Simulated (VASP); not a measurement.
Method: PBE GGA, VASP's PBE PAW potentials (set 64) (plane waves; VASP).

VASP ran on this input.

### INCAR
```
! general
SYSTEM   =  C in layer 3 of a Ge(100) film
PREC     =  Normal
ENCUT    =  450   ! plane-wave cut-off (eV)
LREAL    =  Auto   ! projection in real space or not
LASPH    =  .True.   ! aspherical one-centre terms
SYMPREC  =  1E-4

! electronic loop
EDIFF    =  1E-6   ! SCF stop (eV)
NELM     =  100
NELMIN   =  4
ALGO     =  Normal   ! blocked Davidson
LMAXMIX  =  4

! smearing
ISMEAR   =  0   ! Gaussian
SIGMA    =  0.05   ! width (eV)

! functional
GGA      =  PE

! output
LWAVE    =  .False.
LCHARG   =  .False.
LORBIT   =  11   ! lm-projected
LVHAR    =  .True.

! other
LDIPOL   =  .True.
IDIPOL   =  3
DIPOL    =  0.5 0.5 0.5
```

**KPOINTS**
```
Regular mesh
0
G
3 3 1
0 0 0
```

File POSCAR:
```
C in layer 3 of a Ge(100) film
1
    8.1458700000     0.0000000000     0.0000000000
    0.0000000000     8.1458700000     0.0000000000
    0.0000000000     0.0000000000    31.3220000000
Ge C H
43 1 16
Direct
  0.0000245063   0.9999716745   0.2706195582
  0.2503928447   0.0000346234   0.3157942250
  0.2495254061   0.2505732981   0.3614358322
  0.0000070769   0.2492327822   0.4075766666
  0.0000089677   0.9999785887   0.4540144981
  0.2516815172   0.0000341960   0.5000351982
  0.2422763856   0.2426776707   0.5486822452
  0.9998896622   0.2163316417   0.5989267186
  0.2196021395   0.9999774006   0.6787806689
  0.2427588502   0.2452243356   0.7275766252
  0.0000018363   0.4999823530   0.2704532746
  0.2500095225   0.4999747543   0.3155814668
  0.2495224535   0.7493850603   0.3614346772
  0.0000145435   0.7507445586   0.4075784262
  0.9998162917   0.5000027830   0.4535308344
  0.2417896141   0.4999196545   0.5024924212
  0.2423548240   0.7573227442   0.5486550389
  0.0000297408   0.7845421763   0.5990179017
  0.0000477852   0.5001285700   0.6383692453
  0.2488380455   0.5002336485   0.6847414985
  0.2426031036   0.7553404603   0.7275669146
  0.4999893457   0.9999778574   0.2705059905
  0.7496120149   0.0000176965   0.3157900326
  0.7504556497   0.2505464217   0.3614335503
  0.5000073063   0.2494575148   0.4076389434
  0.4999602212   0.9999904107   0.4535901852
  0.7483703668   0.9999969009   0.5000562666
  0.7583549156   0.2427289366   0.5487276491
  0.5001501361   0.2493339446   0.5919226904
  0.5004462173   0.0000591475   0.6383142281
  0.7814862773   0.9999899815   0.6786712948
  0.7573434301   0.2452904516   0.7275859388
  0.4999870618   0.4999818840   0.2704882715
  0.7499793542   0.4999697338   0.3155784713
  0.7504687992   0.7494312999   0.3614284418
  0.5000121118   0.7505770721   0.4076261247
  0.5003918844   0.5001070190   0.4554027068
  0.7584498120   0.4999067251   0.5026389005
  0.7582403318   0.7573952039   0.5487329712
  0.5001349097   0.7508143932   0.5919586911
  0.4999625816   0.4999991031   0.6384009487
  0.7513117100   0.5001666903   0.6847172982
  0.7575093500   0.7551490589   0.7275263235
  0.9996998831   0.9997462398   0.6389444980
  0.0000012428   0.1507243286   0.2401000582
  0.0000014715   0.8492461257   0.2400949416
  0.3967210663   0.2413615793   0.7574935154
  0.0996134366   0.2521422969   0.7600721241
  0.9999969195   0.6507725225   0.2400358784
  0.9999966904   0.3491983468   0.2400337683
  0.3966897874   0.7587933145   0.7574452522
  0.0996269147   0.7478791001   0.7600670248
  0.5000028929   0.1507787159   0.2400666826
  0.5000021463   0.8491978201   0.2400640880
  0.9004581630   0.2522541159   0.7601160913
  0.6032606266   0.2413826218   0.7575003684
  0.5000032961   0.6507100719   0.2400578079
  0.5000038046   0.3492619984   0.2400553179
  0.9003994207   0.7477538176   0.7600979704
  0.6033863326   0.7587515627   0.7574317581
```

POTCAR, in this order: Ge C H (PBE.64 set). Program: vasp_std. Read from the step before: WAVECAR.

The run wrote:

File OUTCAR:
```
 ion  position               nearest neighbor table
   1  0.000  1.000  0.271-  46 1.56  45 1.56   2 2.48  23 2.48
   2  0.250  0.000  0.316-  22 2.48   1 2.48   3 2.49  13 2.49
   3  0.250  0.251  0.361-  12 2.49   2 2.49   4 2.49  25 2.50
   4  0.000  0.249  0.408-   3 2.49  24 2.49   5 2.50  15 2.50
   5  0.000  1.000  0.454-  14 2.50   4 2.50   6 2.51  27 2.51
   6  0.252  0.000  0.500-  26 2.49  17 2.50   7 2.50   5 2.51
   7  0.242  0.243  0.549-   6 2.50  29 2.50   8 2.53  16 2.55
   8  1.000  0.216  0.599-  44 2.16  28 2.53   7 2.53  19 2.62
   9  0.220  1.000  0.679-  44 2.18  21 2.52  10 2.52  30 2.62
  10  0.243  0.245  0.728-  48 1.55  47 1.57  20 2.47   9 2.52
  11  0.000  0.500  0.270-  49 1.55  50 1.55  12 2.48  34 2.48
  12  0.250  0.500  0.316-  33 2.48  11 2.48   3 2.49  13 2.49
  13  0.250  0.749  0.361-  12 2.49   2 2.49  14 2.49  36 2.50
  14  0.000  0.751  0.408-  13 2.49  35 2.49   5 2.50  15 2.50
  15  1.000  0.500  0.454-  38 2.50  16 2.50  14 2.50   4 2.50
  16  0.242  0.500  0.502-  15 2.50   7 2.55  17 2.55  37 2.57
  17  0.242  0.757  0.549-   6 2.50  40 2.50  18 2.54  16 2.55
  18  0.000  0.785  0.599-  44 2.15  39 2.53  17 2.54  19 2.62
  19  0.000  0.500  0.638-  42 2.49  20 2.49   8 2.62  18 2.62
  20  0.249  0.500  0.685-  10 2.47  21 2.47  19 2.49  41 2.51
  21  0.243  0.755  0.728-  52 1.55  51 1.57  20 2.47   9 2.52
  22  0.500  1.000  0.271-  54 1.55  53 1.55   2 2.48  23 2.48
  23  0.750  0.000  0.316-  22 2.48   1 2.48  24 2.49  35 2.49
  24  0.750  0.251  0.361-  34 2.49  23 2.49   4 2.49  25 2.50
  25  0.500  0.249  0.408-  26 2.49  24 2.50   3 2.50  37 2.53
  26  0.500  1.000  0.454-  36 2.49  25 2.49   6 2.49  27 2.49
  27  0.748  1.000  0.500-  26 2.49  39 2.50  28 2.50   5 2.51
  28  0.758  0.243  0.549-  27 2.50  29 2.50   8 2.53  38 2.54
  29  0.500  0.249  0.592-  30 2.50   7 2.50  28 2.50  41 2.51
  30  0.500  0.000  0.638-  40 2.50  29 2.50  31 2.62   9 2.62
  31  0.781  1.000  0.679-  44 2.17  43 2.52  32 2.53  30 2.62
  32  0.757  0.245  0.728-  55 1.55  56 1.57  42 2.47  31 2.53
  33  0.500  0.500  0.270-  58 1.55  57 1.55  12 2.48  34 2.48
  34  0.750  0.500  0.316-  33 2.48  11 2.48  24 2.49  35 2.49
  35  0.750  0.749  0.361-  34 2.49  23 2.49  14 2.49  36 2.50
  36  0.500  0.751  0.408-  26 2.49  35 2.50  13 2.50  37 2.53
  37  0.500  0.500  0.455-  36 2.53  25 2.53  38 2.57  16 2.57
  38  0.758  0.500  0.503-  15 2.50  28 2.54  39 2.55  37 2.57
  39  0.758  0.757  0.549-  27 2.50  40 2.50  18 2.53  38 2.55
  40  0.500  0.751  0.592-  30 2.50  17 2.50  39 2.50  41 2.51
  41  0.500  0.500  0.638-  29 2.51  40 2.51  20 2.51  42 2.51
  42  0.751  0.500  0.685-  43 2.47  32 2.47  19 2.49  41 2.51
  43  0.758  0.755  0.728-  59 1.55  60 1.57  42 2.47  31 2.52
  44  1.000  1.000  0.639-  18 2.15   8 2.16  31 2.17   9 2.18
  45  0.000  0.151  0.240-   1 1.56
  46  0.000  0.849  0.240-   1 1.56
  47  0.397  0.241  0.757-  10 1.57
  48  0.100  0.252  0.760-  10 1.55
  49  1.000  0.651  0.240-  11 1.55
  50  1.000  0.349  0.240-  11 1.55
  51  0.397  0.759  0.757-  21 1.57
  52  0.100  0.748  0.760-  21 1.55
  53  0.500  0.151  0.240-  22 1.55
  54  0.500  0.849  0.240-  22 1.55
  55  0.900  0.252  0.760-  32 1.55
  56  0.603  0.241  0.758-  32 1.57
  57  0.500  0.651  0.240-  33 1.55
  58  0.500  0.349  0.240-  33 1.55
  59  0.900  0.748  0.760-  43 1.55
  60  0.603  0.759  0.757-  43 1.57
  LATTYP: Found a simple tetragonal cell.
 ALAT       =     8.1458700000
 C/A-ratio  =     3.8451387022
 Subroutine PRICEL returns:
 Original cell was already a primitive cell.
 Subroutine GETGRP returns: Found  1 space group operations
The static configuration has the point symmetry C_1 .
The dynamic configuration has the point symmetry C_1 .
 Subroutine INISYM returns: Found  1 space group operations
 Subroutine IBZKPT returns following result:
 Found      5 irreducible k-points:

 Following reciprocal coordinates:
            Coordinates               Weight
...
```

File OSZICAR:
```
       N       E                     dE             d eps       ncg     rms          rms(c)
DAV:   1    -0.248407381782E+03   -0.24841E+03   -0.42059E-05  1604   0.349E-02    0.620E-03
DAV:   2    -0.248407376002E+03    0.57796E-05   -0.55650E-05  1708   0.540E-02    0.503E-03
DAV:   3    -0.248407369245E+03    0.67577E-05   -0.95905E-06  1332   0.252E-02    0.135E-03
DAV:   4    -0.248407369546E+03   -0.30113E-06   -0.66638E-06  1468   0.539E-03
   1 F= -.24840737E+03 E0= -.24840361E+03  d E =-.752299E-02
```

OUTCAR:
```
------------------------ aborting loop because EDIFF is reached ----------------------------------------
  FORCE on cell =-STRESS in cart. coord.  units (eV):
  Direction    XX          YY          ZZ          XY          YZ          ZX
  --------------------------------------------------------------------------------------
  Total        0.6464440      1.0426221    -11.4504893      0.0098313     -0.0338571     -0.0001129
  in kB        0.4983301      0.8037354     -8.8269404      0.0075787     -0.0260997     -0.0000870
  external PRESSURE =      -2.5082916 kB  Pullay stress =       0.0000000 kB
  volume of cell :     2078.38
      direct lattice vectors                 reciprocal lattice vectors
     8.145870000  0.000000000  0.000000000     0.122761596  0.000000000  0.000000000
     0.000000000  8.145870000  0.000000000     0.000000000  0.122761596  0.000000000
     0.000000000  0.000000000 31.322000000     0.000000000  0.000000000  0.031926441
 POSITION                                       TOTAL-FORCE (eV/Angst)
 -----------------------------------------------------------------------------------
      0.00020      8.14564      8.47635        -0.004816      0.014318     -0.055824
      2.03967      0.00028      9.89131         0.006004     -0.009974     -0.051497
      2.03260      2.04114     11.32089         0.015818      0.009927      0.056111
      0.00006      2.03022     12.76612        -0.002444      0.010990      0.036798
      0.00007      8.14570     14.22064        -0.000011      0.001064      0.002930
      2.05016      0.00028     15.66210        -0.061940     -0.000100      0.045954
      1.97355      1.97682     17.18583         0.148521      0.065700     -0.094784
      8.14497      1.76221     18.75958         0.028212      0.046621      0.218129
      1.78885      8.14569     21.26077        -0.105278      0.021150     -0.061221
      1.97748      1.99757     22.78916         0.038392      0.073225     -0.048279
      0.00001      4.07279      8.47114        -0.000762      0.008472     -0.031747
      2.03655      4.07273      9.88464        -0.001097     -0.000866     -0.065207
      2.03258      6.10439     11.32086         0.018581     -0.003412      0.051726
      0.00012      6.11547     12.76617        -0.002607     -0.003190      0.038556
      8.14437      4.07296     14.20549         0.016536     -0.001807      0.054206
      1.96959      4.07228     15.73907         0.085906      0.005105      0.111282
      1.97419      6.16905     17.18497         0.141103     -0.066818     -0.085560
      0.00024      6.39078     18.76244         0.022017     -0.078179      0.169905
      0.00039      4.07398     19.99500         0.001640     -0.008542      0.040745
      2.02700      4.07484     21.44747        -0.041037     -0.008772     -0.058940
      1.97621      6.15291     22.78885         0.060626     -0.102923     -0.042443
      4.07285      8.14569      8.47279         0.001470      0.000683     -0.046282
      6.10624      0.00014      9.89118        -0.004217     -0.008286     -0.054674
      6.11311      2.04092     11.32082        -0.014577      0.007074      0.054098
      4.07299      2.03205     12.76807         0.003578      0.135359      0.098584
      4.07261      8.14579     14.20735         0.007921      0.006660     -0.002594
      6.09613      8.14584     15.66276         0.064337      0.001880      0.047904
      6.17746      1.97724     17.18725        -0.199641      0.049763     -0.111342
      4.07416      2.03104     18.54020         0.010178     -0.015367      0.080503
      4.07657      0.00048     19.99328        -0.039208     -0.012370     -0.159681
      6.36589      8.14579     21.25734         0.061972      0.018112     -0.016639
      6.16922      1.99810     22.78945        -0.027552      0.062659     -0.047620
      4.07283      4.07279      8.47223         0.000521     -0.000446     -0.051526
      6.10923      4.07269      9.88455         0.001223     -0.000331     -0.063415
      6.11322      6.10477     11.32066        -0.013143     -0.006418      0.051852
      4.07303      6.11410     12.76767         0.004200     -0.130372      0.095513
      4.07613      4.07381     14.26412        -0.003766     -0.002052      0.298691
      6.17823      4.07218     15.74366        -0.087198      0.008562      0.098538
      6.17653      6.16964     17.18741        -0.182511     -0.054951     -0.096940
      4.07403      6.11604     18.54133         0.011205      0.005784      0.067301
      4.07263      4.07293     19.99599         0.005663      0.005742     -0.019834
      6.12009      4.07429     21.44672         0.029063     -0.011469     -0.059891
      6.17057      6.15135     22.78758        -0.039555     -0.083955     -0.034093
      8.14343      8.14380     20.01302         0.044150      0.040530      0.087430
      0.00001      1.22778      7.52041         0.000672     -0.048006      0.063109
      0.00001      6.91785      7.52025         0.000778      0.047656      0.062905
      3.23164      1.96610     23.72621        -0.034164     -0.198849     -0.231734
      0.81144      2.05392     23.80698        -0.034827      0.005591      0.020600
      8.14584      5.30111      7.51840         0.000310     -0.033773      0.043814
      8.14584      2.84452      7.51834         0.000367      0.034125      0.043901
      3.23138      6.18103     23.72470        -0.034619      0.201937     -0.231703
      0.81155      6.09213     23.80682        -0.042409     -0.002250      0.027274
      4.07296      1.22822      7.51937        -0.000247     -0.041870      0.053680
      4.07295      6.91746      7.51929        -0.000382      0.041380      0.053233
      7.33502      2.05483     23.80836         0.028711      0.006866      0.016819
      4.91408      1.96627     23.72643         0.043140     -0.201748     -0.240083
      4.07296      5.30060      7.51909        -0.000140     -0.034983      0.046691
      4.07297      2.84504      7.51901        -0.000190      0.035296      0.046585
      7.33454      6.09111     23.80779         0.033424     -0.004204      0.018978
      4.91511      6.18069     23.72428         0.042097      0.204048     -0.240791
 -----------------------------------------------------------------------------------
    total drift:                               -0.007520     -0.016002     -0.510134
  FREE ENERGIE OF THE ION-ELECTRON SYSTEM (eV)
  ---------------------------------------------------
  free  energy   TOTEN  =      -248.4073695459 eV

  energy  without entropy=     -248.3998465511  energy(sigma->0) =     -248.40360805

 total charge

# of ion       s       p       d       tot
------------------------------------------
    1        1.103   1.358   0.080   2.541
    2        1.122   1.235   0.053   2.411
    3        1.129   1.213   0.055   2.397
    4        1.131   1.209   0.054   2.395
    5        1.133   1.203   0.054   2.389
    6        1.134   1.208   0.054   2.396
    7        1.137   1.185   0.051   2.373
    8        1.131   1.113   0.063   2.307
    9        1.117   1.135   0.060   2.312
   10        1.103   1.352   0.079   2.533
   11        1.102   1.362   0.080   2.544
   12        1.121   1.239   0.054   2.414
   13        1.129   1.213   0.055   2.397
   14        1.131   1.209   0.054   2.395
   15        1.133   1.208   0.054   2.396
   16        1.141   1.156   0.049   2.346
   17        1.137   1.184   0.051   2.372
   18        1.130   1.114   0.064   2.308
   19        1.138   1.159   0.047   2.343
   20        1.122   1.238   0.054   2.413
   21        1.103   1.353   0.079   2.534
   22        1.102   1.362   0.080   2.544
   23        1.122   1.235   0.053   2.411
   24        1.129   1.213   0.055   2.397
...
```
(Selected blocks of OUTCAR.)

File OUTCAR:
```
 val. band max:       -0.6020552112   @ k =   0.0000   0.0000   0.0000

 cond. band min:      -0.5906440550   @ k =   0.0000   0.0000   0.0000


 Fermi energy:        -0.5923257067

 k-point     1 :       0.0000    0.0000    0.0000
  band No.  band energies     occupation
      1     -12.9157      2.00000
      2     -12.4761      2.00000
      3     -11.9213      2.00000
      4     -11.5247      2.00000
      5     -11.1879      2.00000
      6     -10.9812      2.00000
      7     -10.8920      2.00000
      8     -10.8776      2.00000
      9     -10.8510      2.00000
     10     -10.8423      2.00000
     11     -10.7367      2.00000
     12     -10.7162      2.00000
     13     -10.6888      2.00000
     14     -10.5571      2.00000
     15     -10.3940      2.00000
     16     -10.1810      2.00000
     17     -10.0385      2.00000
     18      -9.5764      2.00000
     19      -9.3488      2.00000
     20      -9.2244      2.00000
     21      -9.0760      2.00000
     22      -9.0309      2.00000
     23      -9.0115      2.00000
     24      -8.9987      2.00000
     25      -8.9449      2.00000
     26      -8.9332      2.00000
     27      -8.9235      2.00000
     28      -8.8672      2.00000
     29      -8.8640      2.00000
     30      -8.4325      2.00000
     31      -7.6611      2.00000
     32      -7.6520      2.00000
     33      -7.5297      2.00000
     34      -7.5250      2.00000
     35      -7.4171      2.00000
     36      -7.3336      2.00000
     37      -7.2064      2.00000
     38      -7.1404      2.00000
     39      -7.1145      2.00000
     40      -6.9390      2.00000
     41      -6.9371      2.00000
     42      -6.1043      2.00000
     43      -5.9564      2.00000
     44      -5.9519      2.00000
     45      -5.8942      2.00000
     46      -5.7294      2.00000
     47      -4.7926      2.00000
     48      -4.6878      2.00000
     49      -4.5831      2.00000
     50      -3.9811      2.00000
     51      -3.9626      2.00000
...
```

This was a single static step at fixed positions, and its electronic loop converged. Forces of up to 0.32 eV/Å remain, so the geometry is not fully relaxed. The stress is averaged over a cell that includes vacuum, so it is not the pressure in the film.

The cell is a thin slab with vacuum, built from Ge (diamond).
